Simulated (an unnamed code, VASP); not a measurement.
# Cross-check of AlH6C2Cl (dimethylaluminium chloride) between VASP and the unnamed code, part 2 of 2

Wanted: the spread between two codes on one cell, functional and k mesh. The cell is taken from a series of runs on this material, whose earlier steps may have relaxed, scaled, displaced or heated it; both programs get it as it stands.

VASP 6.6.1 and the unnamed code.

So far: The starting structure; VASP: single point, HSE06 with D3(BJ).

## (3) the unnamed code: single point, HSE06 with D3(BJ)

Level of this step: the unnamed code beside VASP: Kohn-Sham DFT, plane waves, HSE06 with D3(BJ) (unnamed code).

The unnamed code runs on its default PAW (the set named soft_2) files.

The same cell, functional, mesh and smearing now go to the unnamed code, which takes its cutoff from its data sets.

The input, input.yaml:

```yaml
crystal:
  lattice:
    - [15.0, 0.0, 0.0]
    - [0.0, 15.3, 0.0]
    - [0.0, 0.0, 15.6]
  atoms:
    - { symbol: Al, position: [0.48924, 0.4953, 0.50625] }
    - { symbol: C, position: [0.48368, 0.4958, 0.3814] }
    - { symbol: H, position: [0.54773, 0.47755, 0.35221] }
    - { symbol: H, position: [0.43199, 0.45131, 0.3572] }
    - { symbol: H, position: [0.46652, 0.56152, 0.35786] }
    - { symbol: C, position: [0.59831, 0.49594, 0.5742] }
    - { symbol: H, position: [0.58538, 0.49558, 0.64341] }
    - { symbol: H, position: [0.64005, 0.43889, 0.55877] }
    - { symbol: H, position: [0.6387, 0.55405, 0.5592] }
    - { symbol: Cl, position: [0.36555, 0.49533, 0.57302] }
kpoints:
  mp_grid: { grid: [1, 1, 1] }
hamiltonian:
  xc: hse06
  dispersion: d3bj
scf:
  occupations: { method: fermi_dirac, width: 0.01 }
output:
  forces: true
```

The run is started by

```bash
> dft run input.yaml --threads 5 --pin off --max-ram 81920MiB --backend cuda --events-out ev --progress --plain --runs-dir out
```

Numbers of over 12 decimals in the logs are rounded to 6 here.

Log:

```text
Engine: dft, x86_64-unknown-linux-gnu
Pseudopotentials: kind: paw
Pseudopotential: Al, paw, valence charge 3, recommended cutoff 420 eV (normal), Al.paw
Pseudopotential: C, paw, valence charge 4, recommended cutoff 420 eV (normal), C.paw
Pseudopotential: H, paw, valence charge 1, recommended cutoff 420 eV (normal), H.paw
Pseudopotential: Cl, paw, valence charge 7, recommended cutoff 420 eV (normal), Cl.paw
Functional definition: HSE06
  parameter a = 0.25
  parameter omega = 0.11/bohr
  exchange = pbe_x - a*pbe_x_sr(omega) + a*exact_x_sr(omega)
  correlation = pbe_c
device memory: the entry about to start is reckoned to put 3.0 GiB on a device that reports 70.6 GiB free
GPU FFT provider: cuFFT
GPU libraries: cuBLAS 13.8.2, cuFFT 12.4.0, cuSOLVER 12.3.4
Crystal: 10 atoms, lattice volume = 3580.200 Å³
Basis set: ecut = 420 eV, 69957 PW (Γ), exchange–correlation on 216×216×216 points (8 copies of the dense FFT grid, shifted against one another)
Bands: 22, of which v1, the nominal top of the filled ones, is band 12 counted from 1 (11 counted from 0)
Symmetry: 1 space group operations
Space group: P1 (ITA 1), of the structure as read, at distance tolerance 1.5e-4 Å
k-points: 1
Non-local potential: Al, projectors of the file, l = 0: 2, l = 1: 2, l = 2: 1
Non-local potential: C, projectors of the file, l = 0: 2, l = 1: 2, l = 2: 1
Non-local potential: H, projectors of the file, l = 0: 2, l = 1: 1
Non-local potential: Cl, projectors of the file, l = 0: 2, l = 1: 2, l = 2: 2
PAW form: soft (Blöchl's): semilocal exchange-correlation on the pseudo side does not see the compensation charge
PAW frozen core: Al, regenerated for the run's functional, and the local potential with it (the file was generated under x = pbe(κ = 0.804, μ = 0.219515), c = pbe(β = 0.066725))
PAW frozen core: C, regenerated for the run's functional, and the local potential with it (the file was generated under x = pbe(κ = 0.804, μ = 0.219515), c = pbe(β = 0.066725))
PAW frozen core: Cl, regenerated for the run's functional, and the local potential with it (the file was generated under x = pbe(κ = 0.804, μ = 0.219515), c = pbe(β = 0.066725))
PAW one-centre angular grid: Al, 110 points (default); XC on 64 Gauss nodes
PAW one-centre angular grid: C, 110 points (default); XC on 64 Gauss nodes
PAW one-centre angular grid: H, 110 points (default); XC on 64 Gauss nodes
PAW one-centre angular grid: Cl, 110 points (default); XC on 64 Gauss nodes
Initial density: superposition of atomic densities (neutral atoms: chi_scale 0, normalization atom), corrected by the library's trained network
Initial wavefunctions: pseudopotential atomic-orbital guess
GPU buffer pool allocated for 1259712 grid points (all kernels)
GPU transforms: local potential and band sums: pruned to the plane-wave sphere, on 108×108×108
Functional: x = pbe(κ = 0.804, μ = 0.219515), c = pbe(β = 0.066725), warm-up for x = pbe(κ = 0.804, μ = 0.219515) + 0.25 (exact − pbe) at short range (hse, ω = 0.207870 Å⁻¹), c = pbe(β = 0.066725); HSE06 as pw.x's `hse` composes it (authors' and Libxc's form: `xc: wpbeh`)
SCF iter   1: F=—  HF=-2217.317903 eV  |F-HF|=—  |Δ(HF+E_count)|=         —  Δρ=6.70e-4  dr2=3.57e-2  ethr=1.77e-3  ⟨swp⟩=20.0  Hψ=199  notcnv=1
preconditioner: auto → none  [insulator: Δε(μ)=5.236 eV  Ē_g=8.690 eV  σ=0.010 eV  W_gap=1.00  n_scr=92 (ndim 8)  ℏωp=2.6 eV  f_vac=0.891  D(μ)=0.00/eV (n_scr^D=0)]
SCF iter   2: F=—  HF=-2217.325742 eV  |F-HF|=—  |Δ(HF+E_count)|=   7.84e-3  Δρ=3.51e-4  dr2=5.80e-3  ethr=1.49e-4  ⟨swp⟩=9.0  Hψ=93  notcnv=0
SCF iter   3: F=-2217.333044 eV  HF=-2217.330253 eV  |F-HF|=2.79e-3  |Δ(HF+E_count)|=   4.51e-3  Δρ=1.09e-4  dr2=8.97e-4  ethr=2.42e-5  ⟨swp⟩=6.0  Hψ=84  notcnv=0  defer=8
SCF 1 stopped early in 3 iterations: F = -2217.333044 eV  dr2 = 8.97e-4
  greatest PAW one-centre occupation: 0.909 electrons in one spin orbital (limit 2), on the Cl atom at site 9 (counted from 0), in its partial waves of l = 0
device memory: the entry about to start is reckoned to put 4.4 GiB (of the 4.4 GiB reckoned in all, the device holds 0.1 GiB already) on a device that reports 70.5 GiB free
GPU FFT provider: cuFFT
GPU libraries: cuBLAS 13.8.2, cuFFT 12.4.0, cuSOLVER 12.3.4
Initial density: handed on by an earlier stage of this run
Initial wavefunctions: those handed on with the density
GPU buffer pool allocated for 1259712 grid points (all kernels)
GPU transforms: local potential and band sums: pruned to the plane-wave sphere, on 108×108×108
Functional: x = pbe(κ = 0.804, μ = 0.219515) + 0.25 (exact − pbe) at short range (hse, ω = 0.207870 Å⁻¹), c = pbe(β = 0.066725); HSE06 as pw.x's `hse` composes it (authors' and Libxc's form: `xc: wpbeh`)
Exchange kernel: α = 0.2500, screened, ω = 0.2079 Å⁻¹, Wigner–Seitz truncation, v(0) = 1030.0837 eV·Å³, q-mesh 1×1×1, nearest image of the exchange supercell L = 15.00 Å, pair-density grid 72×72×75, without the augmentation charges, whose exchange is taken in its separable form (sized by the pseudopotential files, 108×108×108 at the most)
Frozen-core exchange: fock
SCF iter   1: F=—  HF=-2218.747044 eV  |F-HF|=—  |Δ(HF+E_count)|=         —  Δρ=6.66e-4  dr2=1.44e-2  ethr=3.74e-5  ⟨swp⟩=16.0  Hψ=151  notcnv=0
preconditioner: auto → none  [insulator: Δε(μ)=6.446 eV  Ē_g=9.855 eV  σ=0.010 eV  W_gap=1.00  n_scr=92 (ndim 8)  ℏωp=2.6 eV  f_vac=0.918  D(μ)=0.00/eV (n_scr^D=0)]
SCF iter   2: F=—  HF=-2218.744722 eV  |F-HF|=—  |Δ(HF+E_count)|=   2.32e-3  Δρ=2.77e-4  dr2=2.31e-3  ethr=3.74e-5  ⟨swp⟩=10.0  Hψ=94  notcnv=0
SCF iter   3: F=—  HF=-2218.749109 eV  |F-HF|=—  |Δ(HF+E_count)|=   4.39e-3  Δρ=1.10e-4  dr2=4.12e-4  ethr=7.89e-6  ⟨swp⟩=5.0  Hψ=83  notcnv=0  defer=10
iter 4 solved again at ethr=3.82e-8 eV; its pass at ethr=1.62e-6 eV (dr2=9.16e-6 eV) is discarded
SCF iter   4: F=—  HF=-2218.748874 eV  |F-HF|=—  |Δ(HF+E_count)|=   2.34e-4  Δρ=1.85e-5  dr2=1.27e-5  ethr=3.82e-8  ⟨swp⟩=8.0  Hψ=160  notcnv=0  defer=2
SCF iter   5: F=—  HF=-2218.749029 eV  |F-HF|=—  |Δ(HF+E_count)|=   1.54e-4  Δρ=1.33e-5  dr2=7.94e-6  ethr=3.82e-8  ⟨swp⟩=6.0  Hψ=95  notcnv=0  defer=8
SCF iter   6: F=-2218.749035 eV  HF=-2218.749035 eV  |F-HF|=1.65e-7  |Δ(HF+E_count)|=   6.41e-6  Δρ=2.12e-6  dr2=2.95e-7  ethr=3.24e-8  ⟨swp⟩=6.0  Hψ=92  notcnv=0  defer=8
SCF 2 stopped early in 6 iterations: F = -2218.749035 eV  dr2 = 2.95e-7
  Residual-converged pass: ⟨swp⟩=4.0  Hψ=53  notcnv=0  max |occ|·‖R‖ = 6.1e-6 eV (tolerance 6.7e-6 eV)  dr2=3.09e-7  dr2_onsite=6.03e-9  max |Δocc| = 0.0e0
  greatest PAW one-centre occupation: 0.917 electrons in one spin orbital (limit 2), on the Cl atom at site 9 (counted from 0), in its partial waves of l = 0
hybrid outer 1: dexx = +4.835e-3 eV, tail = 1.70e-6 eV
GPU FFT provider: cuFFT
GPU libraries: cuBLAS 13.8.2, cuFFT 12.4.0, cuSOLVER 12.3.4
GPU buffer pool allocated for 1259712 grid points (all kernels)
GPU transforms: local potential and band sums: pruned to the plane-wave sphere, on 108×108×108
Exchange kernel: α = 0.2500, screened, ω = 0.2079 Å⁻¹, Wigner–Seitz truncation, v(0) = 1030.0837 eV·Å³, q-mesh 1×1×1, nearest image of the exchange supercell L = 15.00 Å, pair-density grid 72×72×75, without the augmentation charges, whose exchange is taken in its separable form (sized by the pseudopotential files, 108×108×108 at the most)
Frozen-core exchange: fock
SCF iter   1: F=—  HF=-2218.749031 eV  |F-HF|=—  |Δ(HF+E_count)|=         —  Δρ=1.54e-6  dr2=9.38e-8  ethr=3.55e-8  ⟨swp⟩=20.0  Hψ=151  notcnv=2
preconditioner: auto → none  [insulator: Δε(μ)=6.450 eV  Ē_g=9.903 eV  σ=0.010 eV  W_gap=1.00  n_scr=92 (ndim 8)  ℏωp=2.6 eV  f_vac=0.925  D(μ)=0.00/eV (n_scr^D=0)]
SCF iter   2: F=—  HF=-2218.749031 eV  |F-HF|=—  |Δ(HF+E_count)|=   1.96e-8  Δρ=9.79e-7  dr2=4.41e-8  ethr=3.40e-10  ⟨swp⟩=5.0  Hψ=80  notcnv=0  defer=8
SCF iter   3: F=—  HF=-2218.749031 eV  |F-HF|=—  |Δ(HF+E_count)|=   8.38e-9  Δρ=3.51e-7  dr2=8.35e-9  ethr=1.32e-10  ⟨swp⟩=5.0  Hψ=77  notcnv=0  defer=8
SCF iter   4: F=-2218.749031 eV  HF=-2218.749031 eV  |F-HF|=1.97e-9  |Δ(HF+E_count)|=   2.92e-8  Δρ=2.26e-7  dr2=2.77e-9  ethr=2.30e-11  ⟨swp⟩=8.0  Hψ=96  notcnv=0  defer=3
SCF 3 converged in 4 iterations: F = -2218.749031 eV  dr2 = 2.77e-9
  Residual-converged pass: ⟨swp⟩=3.0  Hψ=42  notcnv=0  max |occ|·‖R‖ = 6.5e-7 eV (tolerance 9.9e-7 eV)  dr2=2.79e-9  dr2_onsite=4.55e-11  max |Δocc| = 0.0e0
hybrid outer 2: dexx = +3.776e-8 eV, tail = 5.70e-9 eV, Δε = 7.88e-4 eV (about 4.96e-5 eV left of the loop's levels), ΔF = 1.13e-3 eV/Å (tail 4.85e-4)
hybrid SCF converged: 2 outer / 10 inner (+3 warm-up), last move |dexx| = 3.78e-8 eV, tail = 5.70e-9 eV
Stability not checked: this state was not tested for a lower state beside it, because the functional holds exact exchange (a hybrid, or Hartree-Fock), whose exchange loop this test does not read (fock_operator; see scf.lower_state_search)
Free energy (F): -2218.749031 eV
Frozen-core exchange: fock
Harris-Foulkes:  -2218.749031 eV  (|F-HF|=1.97e-9)
Internal energy: -2218.749031 eV  (E = F + TS)
E sigma→0 (E₀):  -2218.749031 eV
Fermi energy:    -4.096462 eV
--- Per-component energies (eV) ---
  E_band       = -289.991837
  E_kinetic    = 446.798016
  E_local      = -3043.084076  (includes V_loc(G=0)·N_el)
  E_nonlocal   = 101.751116
  E_hartree    = 1296.419058
  E_xc         = -239.478594
  E_vxc        = -271.263593  (∫ρ·V_xc dr)
  E_exx        = -48.233390  (= α·E_x^exact, valence–valence)
  E_paw        = -1338.648380  (= ΣΔE_a)
  E_vpaw       = -20.556744  (= ΣTr[D̂ρ^β])
  E_aug_tail   = -0.007946  (compensation charges beyond the density's cutoff)
  E_ewald      = 606.061949
  E_disp       = -0.136349  (pairwise vdW)
  E_core_change = -0.190435  (= ΣΔE_core)
  E_smearing   = -0.000000  (= −TS)
  E_closure    = 0.000000  (closes the sum)
  Σ components = -2218.749031   (vs F -2218.749031, Δ=4.55e-13)
--- Forces (eV/Å), atoms counted from 1 ---
  atom   1  Al    -0.07220805    -0.00860552     0.04189866
  atom   2  C      0.00991060     0.01100121    -0.09341503
  atom   3  H     -0.21778946     0.06011051     0.09787403
  atom   4  H      0.15996387     0.13600614     0.08086314
  atom   5  H      0.04896445    -0.20349495     0.07434509
  atom   6  C      0.08215609     0.00599429     0.03016266
  atom   7  H      0.04298693     0.00116387    -0.22268161
  atom   8  H     -0.13587810     0.17989187     0.05530119
  atom   9  H     -0.12725449    -0.18435576     0.05579111
  atom  10  Cl     0.20926607     0.00228279    -0.12019239
  max |Σ_I F_I| component: 1.18e-4 eV/Å
--- Band table (eV) ---
  k-point 0: bands = [... 8 lower, -8.5886, -8.5199, -8.4859, -7.3216, -0.8713]
  guard bands above this table: 9 of the run's 22 bands. The solve was not asked for them (output.publish_guard_bands: true or output.eigenvalues: true publishes all)
```

The job ended after 3.6 s (1 × NVIDIA H100 80GB HBM3 with 5 threads of AMD EPYC 7R13 (Zen 3), shared host; peak memory 2 GiB).

In the SCF lines HF is the Harris–Foulkes energy and dr2 the Hartree energy of the density residual, in eV; the loop may stop once dr2 is under the threshold and the program's other checks hold. Hψ counts applications of the Hamiltonian.

## (4) Differences

Known differences besides the potentials themselves: exact exchange at q = 0 is treated differently, which shows on coarse meshes; VASP keeps PBE cores, the unnamed code makes them for the functional; the cutoff is 420 eV in the unnamed code and 970 eV in VASP; VASP takes a coarser grid for exact exchange (PRECFOCK = Fast). Total energies have different zeros and are not compared.

The two programs side by side:

```
              quantity  unnamed  VASP  difference
gap on the k mesh (eV)   6.450  6.443      +0.007
```

Forces (eV/Å; atoms numbered as in POSCAR):

```csv
atom,"unnamed code x, y, z","VASP x, y, z"
Al1,"-0.072, -0.009, 0.042","-0.081, -0.008, 0.047"
C2,"0.010, 0.011, -0.093","0.010, 0.010, -0.074"
C3,"0.082, 0.006, 0.030","0.064, 0.006, 0.022"
H4,"-0.218, 0.060, 0.098","-0.205, 0.056, 0.095"
H5,"0.160, 0.136, 0.081","0.150, 0.127, 0.079"
H6,"0.049, -0.203, 0.074","0.045, -0.190, 0.073"
H7,"0.043, 0.001, -0.223","0.038, 0.001, -0.210"
H8,"-0.136, 0.180, 0.055","-0.131, 0.168, 0.050"
H9,"-0.127, -0.184, 0.056","-0.122, -0.173, 0.051"
Cl10,"0.209, 0.002, -0.120","0.231, 0.002, -0.133"
```

The forces differ by 9.4 meV/Å r.m.s., which is 8.4 % of the r.m.s. force of 0.112 eV/Å (both taken over all components).

## (5) Results

* r.m.s. force difference (single point, HSE06 with D3(BJ)): 9.4 meV/Å

**Reading.** The r.m.s. force difference is 9.4 meV/Å (single point, HSE06 with D3(BJ)), within the 12 meV/Å picked in this series as the mark of a large difference. Such differences can come from data sets, numerical settings and the points named under the comparisons, not from the functional's error against experiment.

[Lines on the potential files, build, host, timing and source positions are cut from VASP's logs without a mark.]

[Logs are printed without paths, hosts, clocks, repeated set-up lines and the standing remarks that a program may print on its own settings, such as how far it seeks lower states.]

[Hosts, paths, dates, database ids (printed as entryN), source tags and the programs' standing remarks are cut or masked in the printed files.]

[VASP runs that did not converge can be left out without a line of their own.]
